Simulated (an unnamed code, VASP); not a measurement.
# Cross-check of Mo2NO2 between VASP and the unnamed code

Wanted: the spread between two codes on one cell, functional and k mesh. The cell is taken from a series of runs on this material, whose earlier steps may have relaxed, scaled, displaced or heated it; both programs get it as it stands.

Main program and level: unnamed code; plane waves, with VASP 6.6.1 beside it; single point at PBEsol.

### 1. The structure

The cell holds 10 atoms: 2 N, 4 Mo and 4 O. Cell: a = 3.128 Å, b = 5.417 Å, c = 32.600 Å, α = 90.0°, β = 90.0°, γ = 90.0°. It derives from Mo2NO2. Vacuum lies along c.

### 2. The unnamed code: single point, PBEsol

The unnamed code runs on its PAW soft_1 files.

With cell and atoms fixed, the geometry can't cause a difference; cores, projectors, grids and the points listed under the comparison can.

input.yaml reads:

```yaml
crystal:
  lattice:
    - [3.1275982884, 0.0, 0.0]
    - [1.0e-10, 5.4171591411, 0.0]
    - [0.0, 0.0, 32.6]
  atoms:
    - { symbol: "N", position: [0.4744212675, 0.5, 0.3067484663] }
    - { symbol: "N", position: [0.0255787325, 0.0, 0.3067484663] }
    - { symbol: Mo, position: [-0.0235733827, 0.3333333333, 0.3385219659] }
    - { symbol: Mo, position: [0.5235733827, 0.8333333333, 0.3385219659] }
    - { symbol: Mo, position: [0.5235733827, 0.1666666667, 0.2749749666] }
    - { symbol: Mo, position: [-0.0235733827, 0.6666666667, 0.2749749666] }
    - { symbol: O, position: [0.4863942353, 0.1666666667, 0.3700275879] }
    - { symbol: O, position: [0.0136057647, 0.6666666667, 0.3700275879] }
    - { symbol: O, position: [0.0136057647, 0.3333333333, 0.2434693446] }
    - { symbol: O, position: [0.4863942353, 0.8333333333, 0.2434693446] }
  periodic: [true, true, false]
kpoints:
  mp_grid: { grid: [12, 8, 1] }
hamiltonian:
  xc: pbesol
  pseudopotentials: { kind: paw, paw: { folder: soft_1 }, xc_functional: pbe }
scf:
  occupations: { method: methfessel_paxton, width: 0.2 }
output:
  forces: true
  stress: true
  eigenvalues: true
```

On the command line:

```sh
dft run input.yaml --threads 8 --pin off --max-ram 16384MiB --backend cpu --events-out ev --progress --plain --runs-dir out
```

Numbers of over 12 decimals in the logs are rounded to 6 here.

The program printed:

```text
Engine: dft, aarch64-unknown-linux-gnu
Pseudopotentials: kind: paw
Pseudopotential: N, paw, valence charge 5, recommended cutoff 420 eV (normal), soft_1/N.paw
Pseudopotential: Mo, paw, valence charge 14, recommended cutoff 420 eV (normal), soft_1/Mo.paw
Pseudopotential: O, paw, valence charge 6, recommended cutoff 420 eV (normal), soft_1/O.paw
Functional definition: PBEsol
  exchange = pbesol_x
  correlation = pbesol_c
Crystal: 10 atoms, lattice volume = 552.332 Å³
Basis set: ecut = 420 eV, 10785 PW (Γ), exchange–correlation on 48×80×450 points (8 copies of the dense FFT grid, shifted against one another)
Bands: 55, of which v1, the nominal top of the filled ones, is band 45 counted from 1 (44 counted from 0)
Symmetry: 4 space group operations
Space group: P2/c (ITA 13), of the structure as read, at distance tolerance 8.2e-5 Å
k-points: 35 of 96
Non-local potential: N, projectors of the file, l = 0: 2, l = 1: 2, l = 2: 1
Non-local potential: Mo, projectors of the file, l = 0: 3, l = 1: 2, l = 2: 2, l = 3: 1
Non-local potential: O, projectors of the file, l = 0: 2, l = 1: 2, l = 2: 1
PAW form: soft (Blöchl's): semilocal exchange-correlation on the pseudo side does not see the compensation charge
PAW frozen core: N, regenerated for the run's functional, and the local potential with it (the file was generated under x = pbe(κ = 0.804, μ = 0.219515), c = pbe(β = 0.066725))
PAW frozen core: Mo, regenerated for the run's functional, and the local potential with it (the file was generated under x = pbe(κ = 0.804, μ = 0.219515), c = pbe(β = 0.066725))
PAW frozen core: O, regenerated for the run's functional, and the local potential with it (the file was generated under x = pbe(κ = 0.804, μ = 0.219515), c = pbe(β = 0.066725))
PAW one-centre angular grid: N, 110 points (default); XC on 64 Gauss nodes
PAW one-centre angular grid: Mo, 590 points (default); XC on 64 Gauss nodes
PAW one-centre angular grid: O, 110 points (default); XC on 64 Gauss nodes
Initial density: superposition of atomic densities (neutral atoms: chi_scale 0, normalization atom)
Initial wavefunctions: pseudopotential atomic-orbital guess
Functional: x = pbesol(κ = 0.804, μ = 0.123457), c = pbesol(β = 0.046)
SCF iter   1: F=—  HF=-22608.028815 eV  |F-HF|=—  |Δ(HF+E_count)|=         —  Δρ=9.79e-2  dr2=6.27e1  ethr=3.10e-3  ⟨swp⟩=11.1  Hψ=13012  notcnv=0
preconditioner: auto → LDOS  [metal: Δε(μ)=0.023 eV  Ē_g=11.652 eV  σ=0.200 eV  W_gap=0.10  n_scr=56 (ndim 8)  ℏωp=12.0 eV  f_vac=0.776  D(μ)=3.76/eV (n_scr^D=10)  β→1.0]
SCF iter   2: F=—  HF=-22607.292335 eV  |F-HF|=—  |Δ(HF+E_count)|=   7.36e-1  S|Δr|=    0.00e0  Δρ=1.43e-1  dr2=1.30e2  ethr=3.10e-3  ⟨swp⟩=6.5  Hψ=7476  notcnv=0  defer=111
SCF iter   3: F=—  HF=-22592.011401 eV  |F-HF|=—  |Δ(HF+E_count)|=    1.53e1  S|Δr|=    0.00e0  Δρ=2.15e-2  dr2=1.58e0  ethr=3.10e-3  ⟨swp⟩=5.4  Hψ=6867  notcnv=0  defer=52
SCF iter   4: F=—  HF=-22591.856732 eV  |F-HF|=—  |Δ(HF+E_count)|=   1.55e-1  S|Δr|=    0.00e0  Δρ=7.32e-3  dr2=8.29e-1  ethr=1.75e-3  ⟨swp⟩=3.5  Hψ=4932  notcnv=0  defer=80
SCF iter   5: F=—  HF=-22591.743080 eV  |F-HF|=—  |Δ(HF+E_count)|=   1.14e-1  S|Δr|=    0.00e0  Δρ=6.04e-3  dr2=3.69e-1  ethr=9.21e-4  ⟨swp⟩=3.5  Hψ=3985  notcnv=0  defer=80
SCF iter   6: F=—  HF=-22591.693847 eV  |F-HF|=—  |Δ(HF+E_count)|=   4.92e-2  S|Δr|=    0.00e0  Δρ=2.80e-3  dr2=9.18e-2  ethr=4.09e-4  ⟨swp⟩=2.6  Hψ=2915  notcnv=0  defer=80
SCF iter   7: F=—  HF=-22591.681093 eV  |F-HF|=—  |Δ(HF+E_count)|=   1.28e-2  S|Δr|=    0.00e0  Δρ=9.32e-4  dr2=1.13e-2  ethr=1.02e-4  ⟨swp⟩=2.9  Hψ=3470  notcnv=0  defer=76
SCF iter   8: F=—  HF=-22591.679927 eV  |F-HF|=—  |Δ(HF+E_count)|=   1.17e-3  S|Δr|=    0.00e0  Δρ=3.42e-4  dr2=1.14e-3  ethr=1.26e-5  ⟨swp⟩=3.5  Hψ=3949  notcnv=0  defer=76
SCF iter   9: F=—  HF=-22591.679753 eV  |F-HF|=—  |Δ(HF+E_count)|=   1.75e-4  S|Δr|=    0.00e0  Δρ=3.79e-5  dr2=8.39e-6  ethr=1.26e-6  ⟨swp⟩=3.2  Hψ=3878  notcnv=0  defer=76
SCF iter  10: F=—  HF=-22591.679572 eV  |F-HF|=—  |Δ(HF+E_count)|=   1.81e-4  S|Δr|=    0.00e0  Δρ=1.44e-5  dr2=5.22e-7  ethr=9.33e-9  ⟨swp⟩=4.2  Hψ=5302  notcnv=0  defer=76
SCF iter  11: F=-22591.679572 eV  HF=-22591.679572 eV  |F-HF|=2.89e-8  |Δ(HF+E_count)|=   2.76e-8  S|Δr|=    0.00e0  Δρ=3.78e-6  dr2=4.53e-8  ethr=1.11e-10  ⟨swp⟩=24.4  Hψ=15512  notcnv=0
SCF 1 converged in 11 iterations: F = -22591.679572 eV  dr2 = 4.53e-8
  greatest PAW one-centre occupation: 0.999 electrons in one spin orbital (limit 2), on the Mo atom at site 5 (counted from 0), in its partial waves of l = 0
SCF converged after 11 iterations
Stability not checked: this state was not tested for a lower state beside it, because cold or Methfessel-Paxton smearing, or corrected tetrahedra, fill the levels in a way that the test cannot read (fill_not_monotonic; see scf.lower_state_search)
Free energy (F): -22591.679572 eV
Harris-Foulkes:  -22591.679572 eV  (|F-HF|=2.89e-8)
Internal energy: -22591.678035 eV  (E = F + TS)
E sigma→0 (E₀):  -22591.679188 eV
Entropy (-TS):   -0.001536 eV (-0.154 meV/atom)
Fermi energy:    -6.060051 eV
--- Per-component energies (eV) ---
  E_band       = -2345.390770
  E_kinetic    = 2623.032047
  E_local      = -286745.560038  (includes V_loc(G=0)·N_el)
  E_nonlocal   = 878.895544
  E_hartree    = 141569.631813
  E_xc         = -1101.232545
  E_vxc        = -1389.452286  (∫ρ·V_xc dr)
  E_paw        = -13487.849685  (= ΣΔE_a)
  E_vpaw       = -851.546302  (= ΣTr[D̂ρ^β])
  E_aug_tail   = 0.005067  (compensation charges beyond the density's cutoff)
  E_ewald      = 133670.365213
  E_core_change = 1.034549  (= ΣΔE_core)
  E_smearing   = -0.001536  (= −TS)
  E_closure    = 0.000000  (closes the sum)
  Σ components = -22591.679572   (vs F -22591.679572, Δ=0.00e0)
--- Forces (eV/Å), atoms counted from 1 ---
  atom   1  N      0.04730671    -0.00000000    -0.00000000
  atom   2  N     -0.04730671     0.00000000     0.00000000
  atom   3  Mo    -0.06807169     0.00353412     0.16449966
  atom   4  Mo     0.06807169     0.00353412     0.16449966
  atom   5  Mo     0.06807169    -0.00353412    -0.16449966
  atom   6  Mo    -0.06807169    -0.00353412    -0.16449966
  atom   7  O      0.00171402    -0.04469419    -0.00328242
  atom   8  O     -0.00171402    -0.04469419    -0.00328242
  atom   9  O     -0.00171402     0.04469419     0.00328242
  atom  10  O      0.00171402     0.04469419     0.00328242
  max |Σ_I F_I| component: 2.78e-17 eV/Å
--- 2D stress c σ (N/m, compression-positive) ---
        0.442222      -0.000000       0.000000
       -0.000000      -1.119147       0.000000
        0.000000       0.000000       0.000000
  P = ½ c Tr σ = -0.3385 N/m
--- Band table (eV; the first three rows and the last of 35) ---
  k-point 0: bands = [... 41 lower, -8.6197, -8.0129, -6.8140, -5.9742, -5.8908, -5.5252, -5.3580, -4.9270, ... 6 higher]
  k-point 1: bands = [... 41 lower, -8.2907, -8.0260, -6.9215, -5.9984, -5.9518, -5.4537, -5.2002, -4.8711, ... 6 higher]
  k-point 2: bands = [... 41 lower, -8.0233, -7.8027, -7.0614, -6.1613, -5.9069, -5.2636, -4.9508, -4.7387, ... 6 higher]
  k-point 34: bands = [... 41 lower, -8.0225, -6.2189, -6.2189, -6.0751, -6.0751, -4.9225, -4.9225, -4.7305, ... 6 higher]
```

It took 13 s on 8 threads of Arm Neoverse V2, shared host; peak memory 2.1 GiB.

### 3. VASP: single point, PBEsol

The same cell, functional, mesh and smearing now go to VASP, with its own data sets and cutoff.

Lines of VASP's logs that name or quote its potential files are left out.

INCAR reads:

```
SYSTEM = Mo2NO2
PREC = Accurate
ENCUT = 520
EDIFF = 1E-06
NELM = 120
ISMEAR = 1
SIGMA = 0.2
LREAL = .FALSE.
ALGO = Normal
GGA = PS
NBANDS = 55
LASPH = .TRUE.
LORBIT = 11
LWAVE = .FALSE.
LCHARG = .FALSE.
ISIF = 2
LDIPOL = .TRUE.
IDIPOL = 3
DIPOL = 0.5 0.5 0.307
LVHAR = .TRUE.
GGA_COMPAT = .FALSE.
NELMDL = -8
KPAR = 2
```

POSCAR reads:

```
Mo2NO2
1.0
    3.1275982884      0.0000000000      0.0000000000
    0.0000000001      5.4171591411      0.0000000000
    0.0000000000      0.0000000000     32.6000000000
N Mo O
2 4 4
Direct
    0.4744212675      0.5000000000      0.3067484663
    0.0255787325      1.0000000000      0.3067484663
    0.9764266173      0.3333333333      0.3385219659
    0.5235733827      0.8333333333      0.3385219659
    0.5235733827      0.1666666667      0.2749749666
    0.9764266173      0.6666666667      0.2749749666
    0.4863942353      0.1666666667      0.3700275879
    0.0136057647      0.6666666667      0.3700275879
    0.0136057647      0.3333333333      0.2434693446
    0.4863942353      0.8333333333      0.2434693446
```

KPOINTS reads:

```
Automatic mesh
0
Gamma
12 8 1
0 0 0
```

PAW data sets: N, Mo_sv and O (PBE family, release 64).

On the command line:

```sh
mpirun -np 2 vasp_std
```

The program printed:

```text
[banner, memory and clock lines left out]
running    2 mpi-ranks, on    1 nodes
 distrk:  each k-point on    1 cores,    2 groups
 distr:  one band on    1 cores,    1 groups

 POSCAR found type information on POSCAR N MoO
 POSCAR found :  3 types and      10 ions
|                                                                             |
|               ----> ADVICE to this user running VASP <----                  |
|                                                                             |
|     You enforced a specific xc type in the INCAR file but a different       |
|     [... a line on the potential file left out ...]
|     I HOPE YOU KNOW WHAT YOU ARE DOING!                                     |
|                                                                             |

 LDA part: xc-table for (Slater+PW92), standard interpolation
 POSCAR, INCAR and KPOINTS ok, starting setup
 FFT: planning ... GRIDC
 FFT: planning ... GRID_SOFT
 FFT: planning ... GRID
 WAVECAR not read
 entering main loop
       N       E                     dE             d eps       ncg     rms          rms(c)
DAV:   1     0.857508166792E+03    0.85751E+03   -0.49671E+04  5178   0.134E+03
DAV:   2    -0.256054218761E+02   -0.88311E+03   -0.86848E+03  5081   0.354E+02
DAV:   3    -0.110338334706E+03   -0.84733E+02   -0.83276E+02  4485   0.105E+02
DAV:   4    -0.113333990266E+03   -0.29957E+01   -0.29553E+01  4951   0.194E+01
DAV:   5    -0.113408661152E+03   -0.74671E-01   -0.74195E-01  4693   0.273E+00
DAV:   6    -0.113411420343E+03   -0.27592E-02   -0.27552E-02  4953   0.512E-01
DAV:   7    -0.113411508161E+03   -0.87818E-04   -0.87775E-04  4501   0.784E-02
DAV:   8    -0.113411511580E+03   -0.34186E-05   -0.34183E-05  4072   0.158E-02    0.716E+01
DAV:   9    -0.984198566048E+02    0.14992E+02   -0.11673E+02  4050   0.481E+01    0.199E+01
DAV:  10    -0.977776724499E+02    0.64218E+00   -0.24537E+01  4071   0.233E+01    0.179E+01
DAV:  11    -0.967156581445E+02    0.10620E+01   -0.53740E+00  4255   0.121E+01    0.198E+00
DAV:  12    -0.967128113356E+02    0.28468E-02   -0.38404E-01  4541   0.295E+00    0.684E-01
DAV:  13    -0.967099024568E+02    0.29089E-02   -0.68004E-02  4666   0.112E+00    0.232E-01
DAV:  14    -0.967092659469E+02    0.63651E-03   -0.45833E-03  4520   0.360E-01    0.172E-01
[...]
DAV:  20    -0.967094996603E+02   -0.10295E-03   -0.88493E-06  3956   0.108E-02    0.429E-03
DAV:  21    -0.967096360717E+02   -0.13641E-03   -0.73891E-06  3681   0.889E-03    0.471E-03
DAV:  22    -0.967096650088E+02   -0.28937E-04   -0.57653E-07  2717   0.290E-03    0.205E-03
DAV:  23    -0.967096975693E+02   -0.32560E-04   -0.14562E-06  2905   0.346E-03    0.136E-03
DAV:  24    -0.967097026389E+02   -0.50697E-05   -0.21836E-07  2499   0.188E-03    0.848E-04
DAV:  25    -0.967097063605E+02   -0.37216E-05   -0.14631E-07  2527   0.113E-03    0.491E-04
DAV:  26    -0.967097079678E+02   -0.16073E-05   -0.72206E-08  2464   0.730E-04    0.122E-04
DAV:  27    -0.967097088435E+02   -0.87566E-06   -0.41924E-08  2254   0.495E-04
   1 F= -.96709709E+02 E0= -.96709283E+02  d E =-.127820E-02
```

OUTCAR, selected parts (step 3):

```text
ion  position               nearest neighbor table
   1  0.474  0.500  0.307-   3 2.08   6 2.08   3 2.09   6 2.09   4 2.09   5 2.09
   2  0.026  0.000  0.307-   4 2.08   5 2.08   4 2.09   5 2.09   3 2.09   6 2.09
   3  0.976  0.333  0.339-   7 2.05   1 2.08   8 2.08   1 2.09   2 2.09   7 2.10   5 2.67   6 2.75
                             5 2.83   4 3.06   4 3.06   4 3.20   4 3.20
   4  0.524  0.833  0.339-   8 2.05   2 2.08   7 2.08   2 2.09   1 2.09   8 2.10   6 2.67   5 2.75
                             6 2.83   3 3.06   3 3.06   3 3.20   3 3.20
   5  0.524  0.167  0.275-   9 2.05   2 2.08  10 2.08   2 2.09   1 2.09   9 2.10   3 2.67   4 2.75
                             3 2.83   6 3.06   6 3.06   6 3.20   6 3.20
   6  0.976  0.667  0.275-  10 2.05   1 2.08   9 2.08   1 2.09   2 2.09  10 2.10   4 2.67   3 2.75
                             4 2.83   5 3.06   5 3.06   5 3.20   5 3.20
   7  0.486  0.167  0.370-   3 2.05   4 2.08   3 2.10
   8  0.014  0.667  0.370-   4 2.05   3 2.08   4 2.10
   9  0.014  0.333  0.243-   5 2.05   6 2.08   5 2.10
  10  0.486  0.833  0.243-   6 2.05   5 2.08   6 2.10

  LATTYP: Found a simple orthorhombic cell.
 ALAT       =     3.1275982884
 B/A-ratio  =     1.7320508075
 C/A-ratio  =    10.4233334955

 Subroutine GETGRP returns: Found  4 space group operations
 (whereof  1 operations were pure point group operations)

The static configuration has the point symmetry C_1 .
 The point group associated with its full space group is C_2h.

 Found     35 irreducible k-points:

   k-points           NKPTS =     35   k-points in BZ     NKDIM =     35   number of bands    NBANDS=     55

   dimension x,y,z NGX =    24 NGY =   40 NGZ =  250
   dimension x,y,z NGXF=    48 NGYF=   80 NGZF=  500

   ENCUT  =  520.0 eV  38.22 Ry    6.18 a.u.   5.82 10.07 60.61*2*pi/ulx,y,z

   NELECT =      90.0000    total number of electrons

 k-points in reciprocal lattice and weights: Automatic mesh
   0.00000000  0.00000000  0.00000000       0.010
   0.08333333  0.00000000  0.00000000       0.021
   0.16666667  0.00000000  0.00000000       0.021
   0.25000000  0.00000000  0.00000000       0.021
   0.33333333  0.00000000  0.00000000       0.021
   0.41666667  0.00000000  0.00000000       0.021
   0.50000000  0.00000000  0.00000000       0.010
   0.00000000  0.12500000  0.00000000       0.021
   0.08333333  0.12500000  0.00000000       0.042
[...]
0.41666667  0.50000000  0.00000000       0.021
   0.50000000  0.50000000  0.00000000       0.010

 dipolmoment           0.000000      0.000000      0.000001 electrons x Angstroem

 average (electrostatic) potential at core
       1 -73.4361       2 -73.4361       3 -85.7506       4 -85.7506       5 -85.7506
       6 -85.7506       7 -78.9205       8 -78.9205       9 -78.9205      10 -78.9205

 E-fermi :  -3.0657

 k-point     1 :       0.0000    0.0000    0.0000
  band No.  band energies     occupation
    ...
     40      -6.1630      2.00000
     41      -5.6799      2.00000
     42      -5.6329      2.00000
     43      -5.0137      2.00000
     44      -3.8222      2.00000
     45      -2.9789      0.33631
     46      -2.8950     -0.00497
     47      -2.5306     -0.00102
     48      -2.3630     -0.00001
     49      -1.9305     -0.00000
    ...

 k-point     2 :       0.0833    0.0000    0.0000
  band No.  band energies     occupation
    ...
     42      -5.2251      2.00000
     43      -4.8781      2.00000
     44      -3.8442      2.00000
     45      -3.1465      1.62558
     46      -3.1063      1.33602
     47      -2.3176     -0.00000
     48      -2.2416     -0.00000
     49      -1.8734     -0.00000
     50      -1.7720     -0.00000
     51      -1.3987     -0.00000
    ...

 k-point     3 :       0.1667    0.0000    0.0000
  band No.  band energies     occupation
    ...
     42      -4.7242      2.00000
     43      -4.5963      2.00000
     44      -3.7483      2.00002
     45      -3.4055      2.03720
     46      -3.3656      2.05535
     47      -2.1405     -0.00000
     48      -1.9626     -0.00000
     49      -1.7099     -0.00000
     50      -1.7050     -0.00000
     51      -1.2156     -0.00000
    ...

  Total        0.9562131     -0.7032317      0.9017076     -0.0000000     -0.3519208     -0.0000000
  in kB        2.7737358     -2.0399000      2.6156291     -0.0000000     -1.0208344     -0.0000000
  external PRESSURE =       1.1164883 kB  Pullay stress =       0.0000000 kB

  energy-cutoff  :      520.00
  volume of cell :      552.33
      direct lattice vectors                 reciprocal lattice vectors
     3.127598288  0.000000000  0.000000000     0.319734156 -0.000000000  0.000000000
     0.000000000  5.417159141  0.000000000     0.000000000  0.184598601  0.000000000
     0.000000000  0.000000000 32.600000000     0.000000000  0.000000000  0.030674847

 POSITION                                       TOTAL-FORCE (eV/Angst)
 -----------------------------------------------------------------------------------
      1.48380      2.70858     10.00000         0.042005      0.000000      0.000000
      0.08000      0.00000     10.00000        -0.042005      0.000000      0.000000
      3.05387      1.80572     11.03582        -0.060048      0.003336      0.216027
      1.63753      4.51430     11.03582         0.060048      0.003336      0.216027
      1.63753      0.90286      8.96418         0.060048     -0.003336     -0.216027
      3.05387      3.61144      8.96418        -0.060048     -0.003336     -0.216027
      1.52125      0.90286     12.06290        -0.003477     -0.043894      0.020016
      0.04255      3.61144     12.06290         0.003477     -0.043894      0.020016
      0.04255      1.80572      7.93710         0.003477      0.043894     -0.020016
      1.52125      4.51430      7.93710        -0.003477      0.043894     -0.020016
 -----------------------------------------------------------------------------------
    total drift:                               -0.000000     -0.000025     -0.000161

  FREE ENERGIE OF THE ION-ELECTRON SYSTEM (eV)
  ---------------------------------------------------
  free  energy   TOTEN  =       -96.7097088435 eV

  energy  without entropy=      -96.7084306438  energy(sigma->0) =      -96.70928278

 vacuum level on the upper side and lower side of the slab         3.020         3.020

 total charge
# of ion       s       p       d       tot
------------------------------------------
    1        1.246   2.562   0.000   3.808
    2        1.246   2.562   0.000   3.808
    3        2.297   6.249   3.937  12.483
    4        2.297   6.249   3.937  12.483
    5        2.297   6.249   3.937  12.483
    6        2.297   6.249   3.937  12.483
    7        1.565   3.413   0.000   4.978
    8        1.565   3.413   0.000   4.978
    9        1.565   3.413   0.000   4.978
   10        1.565   3.413   0.000   4.978
--------------------------------------------------
tot         17.940  43.770  15.747  77.457

[... 3 further parts left out ...]
```

This run has no spin polarisation, so a moment on Mo, if there is one, isn't seen.

### 4. Side by side

Known differences besides the potentials themselves: the unnamed code cuts the interaction across the vacuum, VASP repeats the sheet with a dipole correction; the cutoff is 420 eV in the unnamed code and 520 eV in VASP; the unnamed code makes its cores anew for this functional, VASP keeps those of its PBE data sets. Total energies have different zeros and are not compared.

Forces (eV/Å; atoms numbered as in POSCAR):

| atom | unnamed code x, y, z | VASP x, y, z |
| --- | --- | --- |
| N1 | 0.047, 0.000, 0.000 | 0.042, 0.000, 0.000 |
| N2 | -0.047, 0.000, 0.000 | -0.042, 0.000, 0.000 |
| Mo3 | -0.068, 0.004, 0.164 | -0.060, 0.003, 0.216 |
| Mo4 | 0.068, 0.004, 0.164 | 0.060, 0.003, 0.216 |
| Mo5 | 0.068, -0.004, -0.164 | 0.060, -0.003, -0.216 |
| Mo6 | -0.068, -0.004, -0.164 | -0.060, -0.003, -0.216 |
| O7 | 0.002, -0.045, -0.003 | -0.003, -0.044, 0.020 |
| O8 | -0.002, -0.045, -0.003 | 0.003, -0.044, 0.020 |
| O9 | -0.002, 0.045, 0.003 | 0.003, 0.044, -0.020 |
| O10 | 0.002, 0.045, 0.003 | -0.003, 0.044, -0.020 |

The forces differ by 21 meV/Å r.m.s., which is 24.9 % of the r.m.s. force of 0.08 eV/Å (both taken over all components).

(Continued in part 2 of 2.)

[Lines on the potential files, build, host, timing and source positions are cut from VASP's logs without a mark.]

[Logs are printed without paths, hosts, clocks, repeated set-up lines and the standing remarks that a program may print on its own settings, such as how far it seeks lower states.]

[Hosts, paths, dates, database ids (printed as entryN), source tags and the programs' standing remarks are cut or masked in the printed files.]
